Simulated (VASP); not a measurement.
All values below come from PBEsol GGA, VASP's PBE PAW potentials (set 64) (plane waves; VASP 6.6.1).

Input for VASP

### POSCAR
```
SnO2
1
    5.7587630000     0.0000000000     0.0000000000
   -1.7958070000     5.4716010000     0.0000000000
    0.0000000000     0.0000000000    20.7093000000
Sn O
6 12
Direct
  0.6526110000   0.3473890000   0.3380120000
  0.2714670000   0.7285330000   0.3941030000
  0.8903230000   0.1096770000   0.4501890000
  0.5091780000   0.4908220000   0.5062800000
  0.1280340000   0.8719660000   0.5623660000
  0.7468900000   0.2531100000   0.6184560000
  0.9585810000   0.6533590000   0.3380120000
  0.3466410000   0.0414190000   0.3380120000
  0.6696830000   0.3303170000   0.4376340000
  0.8732510000   0.1267490000   0.3505670000
  0.1962930000   0.4156470000   0.4501890000
  0.5843530000   0.8037070000   0.4501890000
  0.9073950000   0.0926050000   0.5498110000
  0.1109620000   0.8890380000   0.4627490000
  0.4340040000   0.1779360000   0.5623660000
  0.8220640000   0.5659960000   0.5623660000
  0.1451060000   0.8548940000   0.6619880000
  0.3486740000   0.6513260000   0.5749250000
```

### KPOINTS
```
Automatic mesh
0
Gamma
3 3 1
0 0 0
```

INCAR:
```
NELM = 100
LWAVE = F
LASPH = T   ! aspherical one-centre terms
PREC = Accurate
ISIF = 2
ALGO = Normal   ! blocked Davidson
EDIFF = 1E-6   ! SCF stop (eV)
LREAL = Auto
ISMEAR = -1   ! Fermi-Dirac
GGA = PS
LCHARG = F
ENCUT = 400   ! plane-wave cut-off (eV)
SIGMA = 0.1   ! width (eV)
LMAXMIX = 4   ! l cut-off of mixed one-centre charges
SYSTEM = SnO2
```

POTCAR, in this order: Sn_d O (PBE.64 set). Program: vasp_std.

The resulting files:

OUTCAR:
```
 ion  position               nearest neighbor table
   1  0.653  0.347  0.338-   7 2.07   8 2.07   9 2.07  10 2.07   3 3.21   4 3.73   2 3.74   2 3.74
                             2 3.74
   2  0.271  0.729  0.394-  14 2.06  11 2.07  12 2.07   8 2.07   7 2.07   4 3.21   5 3.73   3 3.74
                             3 3.74   3 3.74   1 3.74   1 3.74   1 3.74
   3  0.890  0.110  0.450-  11 2.07  12 2.07  13 2.07  10 2.07   9 2.07  14 2.07   5 3.21   1 3.21
                             6 3.73   2 3.74   2 3.74   2 3.74   4 3.74   4 3.74   4 3.74
   4  0.509  0.491  0.506-  18 2.06   9 2.06  15 2.07  16 2.07  12 2.07  11 2.07   6 3.21   2 3.21
                             1 3.73   5 3.74   5 3.74   5 3.74   3 3.74   3 3.74   3 3.74
   5  0.128  0.872  0.562-  15 2.07  16 2.07  14 2.07  17 2.07  13 2.07  18 2.07   3 3.21   2 3.73
                             4 3.74   4 3.74   4 3.74   6 3.74   6 3.74   6 3.74
   6  0.747  0.253  0.618-  13 2.06  16 2.07  15 2.07   4 3.21   3 3.73   5 3.74   5 3.74   5 3.74
  LATTYP: Found a base centered orthorhombic cell.
 ALAT       =     6.7559927295
 B/A-ratio  =     1.3806871233
 C/A-ratio  =     3.0653230146
 Subroutine PRICEL returns:
 Original cell was already a primitive cell.
 Subroutine GETGRP returns: Found  2 space group operations
The static configuration has the point symmetry C_1h.
The dynamic configuration has the point symmetry C_1h.
 Subroutine INISYM returns: Found  2 space group operations
 Subroutine IBZKPT returns following result:
 Found      4 irreducible k-points:

 Following reciprocal coordinates:
            Coordinates               Weight
  0.000000  0.000000  0.000000      1.000000
  0.333333  0.000000  0.000000      4.000000
  0.333333  0.333333  0.000000      2.000000
 -0.333333  0.333333  0.000000      2.000000
   k-points           NKPTS =      4   k-points in BZ     NKDIM =      4   number of bands    NBANDS=     93
   number of dos      NEDOS =    301   number of ions     NIONS =     18
   total plane-waves  NPLWV = 224000
   dimension x,y,z NGX =    40 NGY =   40 NGZ =  140
   dimension x,y,z NGXF=    80 NGYF=   80 NGZF=  280
   ions per type =               6  12
   PREC   = accura    normal or accurate (medium, high low for compatibility)
   ISTART =      0    job   : 0-new  1-cont  2-samecut
   ICHARG =      2    charge: 1-file 2-atom 10-const
   ISPIN  =      1    spin polarized calculation?
   LNONCOLLINEAR =      F non collinear calculations
   LSORBIT =      F    spin-orbit coupling
   INIWAV =      1    electr: 0-lowe 1-rand  2-diag
   ENCUT  =  400.0 eV  29.40 Ry    5.42 a.u.   9.39  9.39 33.77*2*pi/ulx,y,z
   NELM   =    100;   NELMIN=  2; NELMDL= -5     # of ELM steps
   EDIFF  = 0.1E-05   stopping-criterion for ELM
   LREAL  =      T    real-space projection
   NLSPLINE    = F    spline interpolate recip. space projectors
   LMAXMIX     =    4 max onsite mixed and CHGCAR
   VOSKOWN=      0    Vosko Wilk Nusair interpolation
   EDIFFG = 0.1E-04   stopping-criterion for IOM
   NSW    =      0    number of steps for IOM
   NBLOCK =      1;   KBLOCK =      1    inner block; outer block
   IBRION =     -1    ionic relax: 0-MD 1-quasi-New 2-CG
   NFREE  =      0    steps in history (QN), initial steepest desc. (CG)
   ISIF   =      2    stress and relaxation
   ISYM   =      2    0-nonsym 1-usesym 2-fastsym
   TEIN   =    0.0    initial temperature
   TEBEG  =    0.0;   TEEND  =   0.0 temperature during run
   SMASS  =  -3.00    Nose mass-parameter (am)
   PSTRESS=    0.0 pullay stress
   NELECT =     156.0000    total number of electrons
   EFERMI =   0.00;   METHOD = LEGACY
   ISMEAR =    -1;   SIGMA  =   0.10  broadening in eV -4-tet -1-fermi 0-gaus
   IALGO  =     38    algorithm
   LDIAG  =      T    sub-space diagonalisation (order eigenvalues)
   IMIX   =      4    mixing-type and parameters
     AMIX     =   0.40;   BMIX     =  1.00
     AMIX_MAG =   1.60;   BMIX_MAG =  1.00
     AMIN     =   0.10
   GGA     = PS    functional components
   VOSKOWN =     0    Vosko Wilk Nusair interpolation
   LHFCALC =     F    Hartree Fock is set to
   LHFONE  =     F    Hartree Fock one center treatment
...
```

**OSZICAR**
```
       N       E                     dE             d eps       ncg     rms          rms(c)
DAV:   1     0.183789551235E+04    0.18379E+04   -0.64719E+04   792   0.152E+03
DAV:   2     0.222514761074E+03   -0.16154E+04   -0.15628E+04   880   0.426E+02
DAV:   3    -0.104183829510E+03   -0.32670E+03   -0.32160E+03   865   0.222E+02
DAV:   4    -0.126418372942E+03   -0.22235E+02   -0.21970E+02   872   0.642E+01
DAV:   5    -0.127350379650E+03   -0.93201E+00   -0.92972E+00   936   0.125E+01    0.263E+01
DAV:   6    -0.113137192520E+03    0.14213E+02   -0.18757E+02  1192   0.892E+01    0.231E+01
DAV:   7    -0.117254510340E+03   -0.41173E+01   -0.23416E+02  1128   0.268E+01    0.187E+01
DAV:   8    -0.110119696201E+03    0.71348E+01   -0.25283E+01  1280   0.223E+01    0.153E+01
DAV:   9    -0.109055885796E+03    0.10638E+01   -0.25938E+01   952   0.108E+01    0.106E+01
DAV:  10    -0.109008207759E+03    0.47678E-01   -0.14864E+01  1264   0.270E+01    0.156E+01
DAV:  11    -0.108666427098E+03    0.34178E+00   -0.47373E+01  1152   0.109E+01    0.820E+00
DAV:  12    -0.108065323805E+03    0.60110E+00   -0.23602E+00  1088   0.672E+00    0.727E+00
DAV:  13    -0.107698754884E+03    0.36657E+00   -0.51053E+00  1272   0.103E+01    0.509E+00
DAV:  14    -0.107587337966E+03    0.11142E+00   -0.73349E-01   904   0.220E+00    0.304E+00
DAV:  15    -0.107480085064E+03    0.10725E+00   -0.25716E-01  1216   0.295E+00    0.165E+00
DAV:  16    -0.107478689110E+03    0.13960E-02   -0.66946E-01  1216   0.376E+00    0.207E+00
DAV:  17    -0.107472551937E+03    0.61372E-02   -0.35157E-01  1040   0.142E+00    0.189E+00
DAV:  18    -0.107455372203E+03    0.17180E-01   -0.74699E-02  1219   0.120E+00    0.791E-01
DAV:  19    -0.107455253438E+03    0.11876E-03   -0.12568E-02   912   0.391E-01    0.290E-01
DAV:  20    -0.107457328281E+03   -0.20748E-02   -0.42302E-03   920   0.236E-01    0.211E-01
DAV:  21    -0.107457828905E+03   -0.50062E-03   -0.16166E-03   992   0.161E-01    0.123E-01
DAV:  22    -0.107458199869E+03   -0.37096E-03   -0.15378E-03  1104   0.126E-01    0.114E-01
DAV:  23    -0.107458360049E+03   -0.16018E-03   -0.34319E-04   992   0.862E-02    0.460E-02
DAV:  24    -0.107458541696E+03   -0.18165E-03   -0.28512E-04  1232   0.572E-02    0.571E-02
DAV:  25    -0.107458656824E+03   -0.11513E-03   -0.28386E-04  1032   0.915E-02    0.193E-02
DAV:  26    -0.107458768787E+03   -0.11196E-03   -0.29475E-05   896   0.198E-02    0.919E-03
DAV:  27    -0.107458830911E+03   -0.62124E-04   -0.10022E-05   728   0.153E-02    0.112E-02
DAV:  28    -0.107458918750E+03   -0.87839E-04   -0.10266E-05   592   0.789E-03    0.451E-03
DAV:  29    -0.107458958933E+03   -0.40183E-04   -0.29974E-06   608   0.563E-03    0.962E-03
DAV:  30    -0.107458989064E+03   -0.30131E-04   -0.11602E-05   568   0.748E-03    0.104E-02
DAV:  31    -0.107459002130E+03   -0.13066E-04   -0.17642E-06   552   0.617E-03    0.445E-03
DAV:  32    -0.107459007961E+03   -0.58306E-05   -0.71377E-07   520   0.236E-03    0.100E-03
DAV:  33    -0.107459011223E+03   -0.32623E-05   -0.15778E-07   488   0.183E-03    0.120E-03
DAV:  34    -0.107459012399E+03   -0.11766E-05   -0.26058E-07   504   0.147E-03    0.146E-03
DAV:  35    -0.107459013098E+03   -0.69887E-06   -0.79578E-08   488   0.104E-03
   1 F= -.10745901E+03 E0= -.10724406E+03  d E =-.429910E+00
```

OUTCAR:
```
------------------------ aborting loop because EDIFF is reached ----------------------------------------
  FORCE on cell =-STRESS in cart. coord.  units (eV):
  Direction    XX          YY          ZZ          XY          YZ          ZX
  --------------------------------------------------------------------------------------
  Total      -11.3879977    -12.4947430    -10.8397616     -1.6860647      0.4432084     -0.6119316
  in kB      -27.9607560    -30.6781287    -26.6146811     -4.1397659      1.0882019     -1.5024652
  external PRESSURE =     -28.4178553 kB  Pullay stress =       0.0000000 kB
  volume of cell :      652.54
      direct lattice vectors                 reciprocal lattice vectors
     5.758763000  0.000000000  0.000000000     0.173648403  0.056992280  0.000000000
    -1.795807000  5.471601000  0.000000000     0.000000000  0.182761864  0.000000000
     0.000000000  0.000000000 20.709300000     0.000000000  0.000000000  0.048287484
 POSITION                                       TOTAL-FORCE (eV/Angst)
 -----------------------------------------------------------------------------------
      3.13439      1.90077      6.99999         2.062985     -1.494173      1.659322
      0.25501      3.98624      8.16160        -1.839581      1.332366      0.341876
      4.93020      0.60011      9.32310         0.076668     -0.055529     -1.126807
      2.05081      2.68558     10.48470        -0.223555      0.161916      0.821451
     -0.82857      4.77105     11.64621         1.140103     -0.825750      1.378565
      3.84663      1.38492     12.80779         0.135187     -0.097913     -0.131312
      4.34693      3.57492      6.99999        -0.337677     -0.541476     -0.526735
      1.92184      0.22663      6.99999         0.409175      0.489692     -0.526735
      3.26336      1.80736      9.06309        -0.508334      0.368174      0.617741
      4.80123      0.69352      7.26000        -0.392678      0.284407      0.000350
      0.38398      2.27425      9.32310         0.245186      0.272503     -0.551056
      1.92185      4.39756      9.32310        -0.182456     -0.317937     -0.551056
      5.05917      0.50670     11.38620        -0.099470      0.072044     -0.025941
     -0.95754      4.86446      9.58321        -0.030250      0.021910     -0.149434
      2.17979      0.97359     11.64621         0.099622      0.211410      0.012904
      3.71765      3.09690     11.64621        -0.169802     -0.160580      0.012904
     -0.69959      4.67764     13.70931        -0.193168      0.139907     -0.724803
      0.83828      3.56380     11.90629        -0.191954      0.139028     -0.531236
 -----------------------------------------------------------------------------------
    total drift:                               -0.006834      0.004968      0.001016
  FREE ENERGIE OF THE ION-ELECTRON SYSTEM (eV)
  ---------------------------------------------------
  free  energy   TOTEN  =      -107.4590130983 eV

  energy  without entropy=     -107.0291029954  energy(sigma->0) =     -107.24405805
```
(Selected blocks of OUTCAR.)

At this cut-off the stress carries a Pulay error, which pulls relaxed volumes low. The cell holds a wide vacuum, so values per volume refer to the whole cell.

The cell is an unrelaxed slab cut from rutile SnO2, with vacuum, so the large forces are those of a freshly cut slab and not of the bulk crystal. Its two faces differ, and no dipole correction was set, so the energy and forces include a spurious field between periodic images. The run is also without spin polarisation, and a magnetic state of the undercoordinated surface atoms was not tried.
